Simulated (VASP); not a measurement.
Computed with PBEsol GGA, VASP's PBE PAW potentials (set 64) (plane waves; VASP).

VASP input:

### INCAR
```
# general
SYSTEM  = TaC
PREC    = Accurate
ENCUT   = 400   # plane-wave cut-off (eV)
LREAL   = .FALSE.   # projection in real space or not
LASPH   = .TRUE.

# electronic loop
EDIFF   = 1E-6   # SCF stop (eV)
NELM    = 100
ALGO    = Normal
LMAXMIX = 6   # l cut-off of mixed one-centre charges

# smearing
ISMEAR  = 0   # Gaussian
SIGMA   = 0.1

# functional
GGA     = PS

# ions
ISIF    = 2   # forces and stress, cell fixed

# output
LWAVE   = .FALSE.
LCHARG  = .FALSE.
```

**KPOINTS**
```
Automatic mesh
0
Gamma
17 17 17
0 0 0
```

### POSCAR
```
TaC
1
    0.0000000000     2.2300000000     2.2300000000
    2.2300000000     0.0000000000     2.2300000000
    2.2300000000     2.2300000000     0.0000000000
Ta C
1 1
Direct
  0.0000000000   0.0000000000   0.0000000000
  0.5000000000   0.5000000000   0.5000000000
```

POTCAR, in this order: Ta_pv C (PBE.64 set). Program: vasp_std.

The run wrote:

File OSZICAR:
```
       N       E                     dE             d eps       ncg     rms          rms(c)
DAV:   1     0.644246426808E+02    0.64425E+02   -0.72329E+03  3630   0.110E+03
DAV:   2    -0.239430789530E+02   -0.88368E+02   -0.84566E+02  4202   0.285E+02
DAV:   3    -0.267206277840E+02   -0.27775E+01   -0.26848E+01  4654   0.462E+01
DAV:   4    -0.267590206085E+02   -0.38393E-01   -0.38272E-01  4216   0.488E+00
DAV:   5    -0.267596317549E+02   -0.61115E-03   -0.61069E-03  4646   0.484E-01    0.253E+01
DAV:   6    -0.236209256321E+02    0.31387E+01   -0.14494E+01  3952   0.304E+01    0.995E+00
DAV:   7    -0.235542611127E+02    0.66665E-01   -0.30332E-01  4018   0.494E+00    0.587E+00
DAV:   8    -0.235244909472E+02    0.29770E-01   -0.67058E-02  3910   0.238E+00    0.341E-01
DAV:   9    -0.235235747862E+02    0.91616E-03   -0.81745E-03  4184   0.589E-01    0.188E-01
DAV:  10    -0.235233327136E+02    0.24207E-03   -0.14883E-03  4064   0.354E-01    0.294E-02
DAV:  11    -0.235233186738E+02    0.14040E-04   -0.57315E-05  4286   0.816E-02    0.180E-02
DAV:  12    -0.235233173569E+02    0.13169E-05   -0.58738E-06  4155   0.244E-02    0.606E-03
DAV:  13    -0.235233172447E+02    0.11222E-06   -0.20648E-07  1971   0.574E-03
   1 F= -.23523317E+02 E0= -.23520835E+02  d E =-.496381E-02
```

### OUTCAR
```
------------------------ aborting loop because EDIFF is reached ----------------------------------------
  FORCE on cell =-STRESS in cart. coord.  units (eV):
  Direction    XX          YY          ZZ          XY          YZ          ZX
  --------------------------------------------------------------------------------------
  Total       -0.6661003     -0.6661003     -0.6661003     -0.0000000     -0.0000000      0.0000000
  in kB      -48.1177885    -48.1177885    -48.1177885     -0.0000000     -0.0000000      0.0000000
  external PRESSURE =     -48.1177885 kB  Pullay stress =       0.0000000 kB
  volume of cell :       22.18
      direct lattice vectors                 reciprocal lattice vectors
     0.000000000  2.230000000  2.230000000    -0.224215247  0.224215247  0.224215247
     2.230000000  0.000000000  2.230000000     0.224215247 -0.224215247  0.224215247
     2.230000000  2.230000000  0.000000000     0.224215247  0.224215247 -0.224215247
  FREE ENERGIE OF THE ION-ELECTRON SYSTEM (eV)
  ---------------------------------------------------
  free  energy   TOTEN  =       -23.5233172447 eV

  energy  without entropy=      -23.5183534331  energy(sigma->0) =      -23.52083534
```
(Selected blocks of OUTCAR.)

At this cut-off the stress carries a Pulay error, which pulls relaxed volumes low.

The structure is a typed TaC crystal (Fm-3m). The cell was not relaxed at this level. The run is one of a series of settings (GGA = PS, POTCAR Ta_pv C (PBE.64 set) against the base run), some of them coarse on purpose. The electron count is odd and the run is not spin-polarised, which forces a metal.
